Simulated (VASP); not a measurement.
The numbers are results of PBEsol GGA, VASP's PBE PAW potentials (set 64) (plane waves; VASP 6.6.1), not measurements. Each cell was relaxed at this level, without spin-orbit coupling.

Task: Which of these comes out without a gap?
(A) SiO2, P3_221 (154)
(B) CaC6, R-3m (166)
(C) Al2CdS4, I-4 (82)
(D) LiH, Fm-3m (225)

Result: B, CaC6, R-3m (166). The others have gaps of 2.73 eV (LiH, Fm-3m (225)), 2.86 eV (Al2CdS4, I-4 (82)), 5.70 eV (SiO2, P3_221 (154)).
